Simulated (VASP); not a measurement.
# BeB2 (P-3m1) in VASP: further runs

BeB2 is run at these levels: PBEsol; tasks: single point.

All numbers are computed with VASP 6.6.1; they aren't measurements. Logs are shortened: lines on timing, memory, paths and dates and some standing lists are left out, and cuts for length are marked.

## 1. The cell of the first run

Symmetry: P-3m1, No. 164, trigonal system. The conventional cell has a = 2.140 Å, b = 2.140 Å, c = 4.321 Å, α = 90.00°, β = 90.00°, γ = 120.00°. Within 2.6 Å of Be (site symmetry -3m) lie 6 B at 1.95 Å and 6 Be at 2.14 Å. Within 2.4 Å of B (site symmetry 3m) lie 9 B at 1.80 to 2.14 Å and 3 Be at 1.95 Å.

## 2. Single point, PBEsol

INCAR

```
PREC     = Accurate       # precision mode
ENCUT    = 600            # plane-wave cutoff, eV
EDIFF    = 1E-6           # SCF threshold, eV
ISMEAR   = -1             # smearing method
SIGMA    = 0.1            # smearing width, eV
LREAL    = F              # projectors in reciprocal space
LASPH    = T              # aspherical terms in the spheres
NELM     = 120            # most SCF steps
ALGO     = Normal         # electronic algorithm
ISIF     = 2              # what is computed and relaxed
LWAVE    = F              # write WAVECAR
LCHARG   = F              # write CHGCAR
GGA      = PS             # functional
NBANDS   = 11             # bands
GGA_COMPAT= F
```

KPOINTS

```
Automatic mesh
0
Gamma
  8 8 4
```

POSCAR

```
BeB2
1.0
    2.1400386394      0.0000000000      0.0000000000
   -1.0700193197      1.8533278268      0.0000000000
    0.0000000000      0.0000000000      4.3205125188
Be B
1 2
Direct
    0.0000000000      0.0000000000      0.0000000000
    0.3333333333      0.6666666667      0.3490336785
    0.6666666667      0.3333333333      0.6509663215
```

Potentials or basis: VASP PAW PBE potentials, release 64 (Be, B).

The run is started by

```
$ cat potpaw_PBE.64/Be/POTCAR potpaw_PBE.64/B/POTCAR > POTCAR
$ mpirun -np 1 vasp_std > vasp.out
```

OUTCAR:

```text
PREC = Accurate
   ENCUT = 600
   EDIFF = 1E-6
   ISMEAR = -1
   LREAL = F
   LASPH = T
   NELM = 120
   ISIF = 2
   GGA = PS

 ion  position               nearest neighbor table
   1  0.000  0.000  0.000-   2 1.95   3 1.95   2 1.95   3 1.95   3 1.95   2 1.95
   2  0.333  0.667  0.349-   3 1.80   3 1.80   3 1.80   1 1.95   1 1.95   1 1.95
   3  0.667  0.333  0.651-   2 1.80   2 1.80   2 1.80   1 1.95   1 1.95   1 1.95

  LATTYP: Found a hexagonal cell.
 ALAT       =     2.1400386394
 C/A-ratio  =     2.0188946308

  Lattice vectors:

 A1 = (   2.1400386394,   0.0000000000,   0.0000000000)
 A2 = (  -1.0700193197,   1.8533278268,   0.0000000000)
 A3 = (   0.0000000000,   0.0000000000,   4.3205125188)

Analysis of symmetry for initial positions (statically):
=====================================================================
 Subroutine PRICEL returns:
 Original cell was already a primitive cell.

 Routine SETGRP: Setting up the symmetry group for a
 hexagonal supercell.

 Subroutine GETGRP returns: Found 12 space group operations
 (whereof 12 operations were pure point group operations)
 out of a pool of 24 trial point group operations.

The static configuration has the point symmetry D_3d.

Analysis of symmetry for dynamics (positions and initial velocities):
=====================================================================
 Subroutine PRICEL returns:
 Original cell was already a primitive cell.

 Routine SETGRP: Setting up the symmetry group for a
 hexagonal supercell.

 Subroutine GETGRP returns: Found 12 space group operations
 (whereof 12 operations were pure point group operations)
 out of a pool of 24 trial point group operations.

The dynamic configuration has the point symmetry D_3d.

 Subroutine INISYM returns: Found 12 space group operations
 (whereof 12 operations are pure point group operations),
 and found     1 'primitive' translations

----------------------------------------------------------------------------------------

                                     Primitive cell

  volume of cell :      17.1360

  direct lattice vectors                    reciprocal lattice vectors
     2.140038639  0.000000000  0.000000000     0.467281282  0.269784974  0.000000000
    -1.070019320  1.853327827  0.000000000     0.000000000  0.539569948  0.000000000
     0.000000000  0.000000000  4.320512519     0.000000000  0.000000000  0.231454022

  length of vectors
     2.140038639  2.140038639  4.320512519     0.539569948  0.539569948  0.231454022

  position of ions in fractional coordinates (direct lattice)
     0.000000000  0.000000000  0.000000000
     0.333333333  0.666666667  0.349033678
     0.666666667  0.333333333  0.650966322

  ion indices of the primitive-cell ions
   primitive index   ion index
                 1           1
                 2           2
                 3           3

----------------------------------------------------------------------------------------

 KPOINTS: Automatic mesh

Automatic generation of k-mesh.
 Grid dimensions read from file:
 generate k-points for:    8    8    4

 Generating k-lattice:

  Cartesian coordinates                     Fractional coordinates (reciprocal lattice)
     0.058410160  0.033723122  0.000000000     0.125000000  0.000000000  0.000000000
     0.000000000  0.067446244  0.000000000     0.000000000  0.125000000  0.000000000
     0.000000000  0.000000000  0.057863506     0.000000000  0.000000000  0.250000000

  Length of vectors
     0.067446244  0.067446244  0.057863506

  Shift w.r.t. Gamma in fractional coordinates (k-lattice)
     0.000000000  0.000000000  0.000000000

 Subroutine IBZKPT returns following result:
 ===========================================

 Found     35 irreducible k-points:

 Following reciprocal coordinates:
            Coordinates               Weight
  0.000000  0.000000  0.000000      1.000000
  0.125000  0.000000  0.000000      6.000000
  0.250000  0.000000  0.000000      6.000000
  0.375000  0.000000  0.000000      6.000000
  0.500000  0.000000  0.000000      3.000000
  0.125000  0.125000  0.000000      6.000000
[... 16 lines left out ...]
 -0.125000  0.500000  0.250000     12.000000
  0.250000  0.250000  0.250000     12.000000
 [... further k-points ...]
   k-points           NKPTS =     35   k-points in BZ     NKDIM =     35   number of bands    NBANDS=     11
   number of dos      NEDOS =    301   number of ions     NIONS =      3
   total plane-waves  NPLWV =  11664
   dimension x,y,z NGX =    18 NGY =   18 NGZ =   36
   dimension x,y,z NGXF=    36 NGYF=   36 NGZF=   72
   ions per type =               1   2
   NGX,Y,Z   is equivalent  to a cutoff of  13.98, 13.98, 13.85 a.u.
   NGXF,Y,Z  is equivalent  to a cutoff of  27.97, 27.97, 27.70 a.u.
 SYSTEM =  unknown system
   PREC   = accura    normal or accurate (medium, high low for compatibility)
   ISTART =      0    job   : 0-new  1-cont  2-samecut
   ICHARG =      2    charge: 1-file 2-atom 10-const
   ISPIN  =      1    spin polarized calculation?
   LNONCOLLINEAR =      F non collinear calculations
   LSORBIT =      F    spin-orbit coupling
   LASPH  =      T    aspherical Exc in radial PAW
   ENCUT  =  600.0 eV  44.10 Ry    6.64 a.u.   4.27  4.27  8.63*2*pi/ulx,y,z
   NELM   =    120;   NELMIN=  2; NELMDL= -5     # of ELM steps
   EDIFF  = 0.1E-05   stopping-criterion for ELM
   LREAL  =      F    real-space projection
   EDIFFG = 0.1E-04   stopping-criterion for IOM
   NSW    =      0    number of steps for IOM
   IBRION =     -1    ionic relax: 0-MD 1-quasi-New 2-CG
   NFREE  =      0    steps in history (QN), initial steepest desc. (CG)
   ISIF   =      2    stress and relaxation
   ISYM   =      2    0-nonsym 1-usesym 2-fastsym
   POTIM  = 0.5000    time-step for ionic-motion
   TEBEG  =    0.0;   TEEND  =   0.0 temperature during run
   PSTRESS=    0.0 pullay stress
   NELECT =       8.0000    total number of electrons
   NUPDOWN=      -1.0000    fix difference up-down
   EMIN   =  10.00;   EMAX   =-10.00  energy-range for DOS
   EFERMI =   0.00;   METHOD = LEGACY
   ISMEAR =    -1;   SIGMA  =   0.10  broadening in eV -4-tet -1-fermi 0-gaus
   EFERMI_NEDOS =   21; number of points for ismear=-14 and -15
   IALGO  =     38    algorithm
   IMIX   =      4    mixing-type and parameters
     AMIX     =   0.40;   BMIX     =  1.00
     AMIX_MAG =   1.60;   BMIX_MAG =  1.00
  volume/ion in A,a.u.               =       5.71        38.55
  Fermi-wavevector in a.u.,A,eV,Ry     =   1.269994  2.399941 21.944641  1.612886
  Thomas-Fermi vector in A             =   2.403006
   LORBIT       =      0    0 simple, 1 ext, 2 COOP (PROOUT), +10 PAW based schemes
   GGA     = PS    functional components
   LHFCALC =     F    Hartree Fock is set to
   AEXX    =    0.0000 exact exchange contribution
   IVDW    =     0    specifies the selected vdW correction
   LEPSILON=     F    determine dielectric tensor
   LRPA    =     F    only Hartree local field effects (RPA)
 non-spin polarized calculation
  energy-cutoff  :      600.00
  volume of cell :       17.14
 maximum number of plane-waves:       599
 NGX is ok and might be reduce to    18
   NGX =  9   NGY =  9   NGZ = 17

 number of electron       8.0000000 magnetization

 Free energy of the ion-electron system (eV)
  ---------------------------------------------------
  ext. energy  EPLUGINS =         0.00000000
  ---------------------------------------------------
  free energy    TOTEN  =       -15.62154323 eV

  energy without entropy =      -15.61148983  energy(sigma->0) =      -15.61651653

 E-fermi :  10.2942     XC(G=0): -12.6383

 val. band max:       10.2742049940   @ k =   0.3750   0.2500   0.2500
 cond. band min:      10.6198668682   @ k =   0.3750   0.1250   0.0000
 fundamental gap:      0.3456618741
 Fermi energy:        10.2942219470

 k-point     1 :       0.0000    0.0000    0.0000
  band No.  band energies     occupation
      1      -7.8392      2.00000
      2      -1.3491      2.00000
      3       0.1057      2.00000
      4      19.4700      0.00000
      5      20.5370      0.00000
      6      20.5370      0.00000
      7      21.0345      0.00000
      8      23.4514      0.00000
      9      23.4514      0.00000
     10      30.3735      0.00000
     11      30.3735      0.00000

 k-point     2 :       0.1250    0.0000    0.0000
  band No.  band energies     occupation
      1      -7.3118      2.00000
      2      -0.8091      2.00000
      3       0.5931      2.00000
      4      16.9876      0.00000
      5      18.8076      0.00000
      6      19.6379      0.00000
      7      21.7709      0.00000
      8      23.1597      0.00000
      9      23.6940      0.00000
     10      27.2297      0.00000
     11      29.0557      0.00000

 k-point     3 :       0.2500    0.0000    0.0000
  band No.  band energies     occupation
      1      -5.7299      2.00000
      2       0.7619      2.00000
      3       2.0107      2.00000
      4      11.4906      0.00001
      5      16.4051      0.00000
      6      18.6390      0.00000
      7      19.8885      0.00000
      8      21.8428      0.00000
      9      22.7878      0.00000
     10      23.7425      0.00000
     11      26.8023      0.00000

 k-point     4 :       0.3750    0.0000    0.0000
  band No.  band energies     occupation
      1      -3.1075      2.00000
      2       2.8134      2.00000
      3       3.9687      2.00000
      4       6.7964      2.00000
      5      13.1886      0.00000
      6      14.7706      0.00000
      7      16.2259      0.00000
      8      21.6767      0.00000
      9      21.8216      0.00000
     10      25.1657      0.00000
     11      25.5708      0.00000
[... 239 lines left out ...]
 k-point    22 :       0.3750    0.1250    0.2500
  band No.  band energies     occupation
      1      -0.8072      2.00000
      2       2.0868      2.00000
      3       5.1744      2.00000
      4       6.9925      2.00000
      5      11.2435      0.00015
      6      13.1177      0.00000
      7      14.2005      0.00000
      8      18.0117      0.00000
      9      21.0725      0.00000
     10      24.1962      0.00000
     11      25.8607      0.00000

 k-point    23 :      -0.1250    0.5000    0.2500
  band No.  band energies     occupation
      1      -0.9223      2.00000
      2       2.8153      2.00000
      3       3.9870      2.00000
      4       9.0496      1.99999
      5       9.2780      1.99992
      6      11.8966      0.00000
      7      16.5360      0.00000
      8      17.8610      0.00000
      9      21.6134      0.00000
     10      23.6960      0.00000
     11      25.0582      0.00000

 k-point    24 :       0.2500    0.2500    0.2500
  band No.  band energies     occupation
      1      -1.3331      2.00000
      2       2.7630      2.00000
      3       7.0802      2.00000
      4       7.2109      2.00000
      5       8.6844      2.00000
      6      11.9700      0.00000
      7      14.6169      0.00000
      8      18.7093      0.00000
      9      20.6363      0.00000
     10      22.8869      0.00000
     11      25.7447      0.00000

 [... further k-points ...]
[... 5 lines left out ...]
  --------------------------------------------------------------------------------------
  -------------------------------------------------------------------------------------
  Total        4.7184151      4.7184151      4.7491802      0.0000000      0.0000000      0.0000000
  in kB      441.1614917    441.1614917    444.0379608      0.0000000      0.0000000      0.0000000
  external PRESSURE =     442.1203147 kB  Pullay stress =       0.0000000 kB

 VOLUME and BASIS-vectors are now :
 -----------------------------------------------------------------------------
  energy-cutoff  :      600.00
  volume of cell :       17.14
      direct lattice vectors                 reciprocal lattice vectors
     2.140038639  0.000000000  0.000000000     0.467281282  0.269784974  0.000000000
    -1.070019320  1.853327827  0.000000000     0.000000000  0.539569948  0.000000000
     0.000000000  0.000000000  4.320512519     0.000000000  0.000000000  0.231454022

 POSITION                                       TOTAL-FORCE (eV/Angst)
 -----------------------------------------------------------------------------------
      0.00000      0.00000      0.00000         0.000000      0.000000      0.000000
     -0.00000      1.23555      1.50800         0.000000      0.000000     -0.003597
      1.07002      0.61778      2.81251        -0.000000      0.000000      0.003597
 -----------------------------------------------------------------------------------
    total drift:                                0.000000     -0.000000      0.000000

  FREE ENERGIE OF THE ION-ELECTRON SYSTEM (eV)
  ---------------------------------------------------
  free  energy   TOTEN  =       -15.6215432276 eV

  energy  without entropy=      -15.6114898274  energy(sigma->0) =      -15.61651653
```

Run time: 9.8 s. Hardware: 1 thread of Intel Xeon 8259CL, shared host; peak memory 0.13 GiB.

What came out:

```yaml
Free_energy: -15.6215 eV
Pressure: 44.2 GPa
Largest_force: 0.004 eV/Å
Band_gap_on_the_k_mesh: zero (band 4 reaches 19.47 eV, above the bottom of band 5 at 7.56 eV)
```

Forces on the atoms (eV/Å):
```
Be   0.000  0.000  0.000
B    0.000  0.000 -0.004
B    0.000  0.000  0.004
```

Caveat: the k points lie up to 0.42 Å⁻¹ apart; the PAW data sets were made with another functional, which shifts forces and pressure a little.

## 3. Single point, PBEsol

This run uses another cell than the first one, of 6.36 Å³/atom, 1.113 times its volume.

INCAR

```
SYSTEM = BeB2
PREC = Accurate
ENCUT = 600
EDIFF = 1E-6
ISMEAR = -1
SIGMA = 0.1
LREAL = .FALSE.
LASPH = .TRUE.
NELM = 120
ALGO = Normal
ISIF = 2
LWAVE = .FALSE.
LCHARG = .FALSE.
GGA = PS
NBANDS = 11
GGA_COMPAT = .FALSE.
```

KPOINTS

```
Automatic mesh
0
G
  8 8 4
  0 0 0
```

POSCAR

```
BeB2
1.0
    2.2285032589      0.0000000000      0.0000000000
   -1.1142516295      1.9299404346      0.0000000000
    0.0000000000      0.0000000000      4.4338957922
Be B
1 2
Direct
    0.0000000000      0.0000000000      0.0000000000
    0.3333333333      0.6666666667      0.3514514666
    0.6666666667      0.3333333333      0.6485485334
```

Potentials or basis: VASP PAW PBE potentials, release 64 (Be, B).

The run is started by

```
$ cat potpaw_PBE.64/Be/POTCAR potpaw_PBE.64/B/POTCAR > POTCAR
$ mpirun -np 1 vasp_std > vasp.out
```

It took 11 s on 1 thread of Intel Xeon 8259CL, shared host; peak memory 0.13 GiB.

It converged, with:

```
Free energy            : -15.9630 eV
Pressure               : 14.5 GPa
Largest force          : 0.009 eV/Å
Band gap on the k mesh : zero (band 4 reaches 17.81 eV, above the bottom of band 5 at 6.28 eV)
```

Forces in eV/Å, atoms in the order of the input:
```
Be   0.000  0.000  0.000
B    0.000  0.000 -0.009
B    0.000  0.000  0.009
```

Stress tensor (GPa, compression positive):
```
14.40  0.00  0.00
 0.00 14.40  0.00
 0.00  0.00 14.58
```

Levels at points of the mesh, in eV from the Fermi level:
```csv
k point,band 1,band 2,band 3,band 4,band 5,band 6,band 7,band 8,band 9
"(0.00, 0.00, 0.00)",-17.15,-10.82,-9.49,8.63,8.90,8.90,10.52,11.78,11.78
"(0.50, 0.00, 0.00)",-9.47,-9.22,-4.81,-1.91,-1.72,3.19,3.22,10.01,11.95
"(0.00, 0.00, 0.50)",-16.78,-13.25,-5.58,2.00,8.93,8.93,12.01,12.01,17.40
"(0.50, 0.00, 0.50)",-9.48,-8.56,-6.45,-3.68,3.25,3.65,4.57,7.83,8.33
```

Caveat: the k points lie up to 0.41 Å⁻¹ apart; the PAW data sets were made with another functional, which shifts forces and pressure a little.
